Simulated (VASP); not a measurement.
VASP runs on SiMo3 (space group Pm-3n) share one base input (PBE GGA, plane waves, VASP's PBE PAW potentials (set 64)) and change the settings named in each case.

### INCAR
```
ALGO = Normal
EDIFF = 1E-6
ENCUT = 300
GGA = PE
ISIF = 2
ISMEAR = -1
LASPH = .TRUE.
LCHARG = .FALSE.
LMAXMIX = 4
LREAL = .FALSE.
LWAVE = .FALSE.
NELM = 100
PREC = Accurate
SIGMA = 0.1
SYSTEM = SiMo3
```

POSCAR:
```
SiMo3
1.0
  4.8143990000   0.0000000000   0.0000000000
  0.0000000000   4.8143990000   0.0000000000
  0.0000000000   0.0000000000   4.8143990000
Si Mo
2 6
Cart
  2.4071995000   2.4071995000   2.4071995000
  0.0000000000   0.0000000000   0.0000000000
  0.0000000000   2.4071995000   1.2035997500
  0.0000000000   2.4071995000   3.6107992500
  1.2035997500   0.0000000000   2.4071995000
  3.6107992500   0.0000000000   2.4071995000
  2.4071995000   1.2035997500   0.0000000000
  2.4071995000   3.6107992500   0.0000000000
```

File KPOINTS:
```
Automatic mesh
0
Gamma
5 5 5
0 0 0
```

POTCAR, in this order: Si Mo_sv (PBE.64 set). Program: vasp_std.

| change | E(σ→0) (eV/atom) | pressure (GPa) | −TS (eV) |
|---|---|---|---|
| base run | -9.8426 | 15.63 | -0.0969 |
| GGA removed, POTCAR Si Mo_sv (LDA.64 set) | -10.9651 | ? | ? |
| GGA_COMPAT = .FALSE., LNONCOLLINEAR = .TRUE., LSORBIT = .TRUE., MAGMOM = 0.0 0.0 0.0 0.0 0.0 0.0 0.0 0.0 0.0 0.0 0.0 0.0 0.0 0.0 0.0 0.0 0.0 0.0 0.0 0.0 0.0 0.0 0.0 0.0, program vasp_ncl | -9.9182 | 15.68 | -0.0974 |
| KPOINTS 1×1×1 Γ-centred mesh | -10.2336 | 10.07 | -0.3914 |

Task: Some entries are withheld; supply them.

Result: 
- GGA removed, POTCAR Si Mo_sv (LDA.64 set), pressure (GPa): 3.61
- GGA removed, POTCAR Si Mo_sv (LDA.64 set), −TS (eV): -0.0961

Energies of different potentials or functionals have different zeros.  At 300 eV the pressure can carry a Pulay error.

Left out are runs that ran out of time, are held back, or changed the cell or the kind of run, fixed moments of cells without a moment, rows past the twelfth, gaps on odd meshes, pressures of charged cells and columns that move by less than the noise.

The structure comes from a computed database's SiMo3 entry; how it stands against other phases isn't given here. The cell was not relaxed at this level, its lattice was scaled by up to 2.5 %.
